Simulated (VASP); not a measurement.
All values below come from PW91 GGA, VASP's PBE PAW potentials (set 64) (plane waves; VASP).

A VASP calculation is set up with these files.

**INCAR**
```
SYSTEM  =  SnS2
PREC  =  Accurate; ENCUT  =  520; LREAL  =  .False.
LASPH  =  .True.
EDIFF  =  1E-7; NELM  =  100; ALGO  =  Normal
LMAXMIX  =  4
ISMEAR  =  0; SIGMA  =  0.05
GGA  =  91
IBRION  =  2; NSW  =  30; ISIF  =  4
EDIFFG  =  -0.01
LWAVE  =  .False.; LCHARG  =  .False.
```

**POSCAR**
```
SnS2
1.0
  1.8700429086  -3.2390096203   0.0000000000
  1.8700429086   3.2390096203   0.0000000000
  0.0000000000   0.0000000000   6.8024233237
Sn S
1 2
Cart
  0.0000000000   0.0000000000   0.0000000000
  1.8700429086   1.0796720328   1.4917748232
  1.8700429086  -1.0796720328   5.3106485005
```

**KPOINTS**
```
Automatic
0
gamma
7 7 4
0 0 0
```

POTCAR, in this order: Sn_d S (PBE.64 set). Program: vasp_std.

Without a dispersion term in the relaxation, distances and binding between the weakly bound layers, chains or molecules are unreliable, and so is what depends on them.

Q: What does the run give for the energy per atom (σ→0)?

A: 
```yaml
energy per atom (σ→0): -4.425 eV/atom
```

### OSZICAR
```
...
   6 F= -.13273550E+02 E0= -.13273550E+02  d E =-.355745E-02
       N       E                     dE             d eps       ncg     rms          rms(c)
DAV:   1    -0.132735611282E+02   -0.11518E-04   -0.56055E-03   954   0.393E-01    0.346E-02
DAV:   2    -0.132735818243E+02   -0.20696E-04   -0.30714E-04  1191   0.150E-01    0.142E-02
DAV:   3    -0.132735785153E+02    0.33091E-05   -0.80949E-06  1277   0.279E-02    0.103E-02
DAV:   4    -0.132735774211E+02    0.10942E-05   -0.48869E-06  1192   0.199E-02    0.391E-03
DAV:   5    -0.132735774459E+02   -0.24829E-07   -0.79430E-07  1159   0.780E-03
   7 F= -.13273577E+02 E0= -.13273577E+02  d E =-.278364E-04
```

The compound is SnS2 in the 1T layered structure. This cell is one point of a volume scan, at 1.03 of the reference volume. Symmetry was kept, so distortions that lower it aren't found.
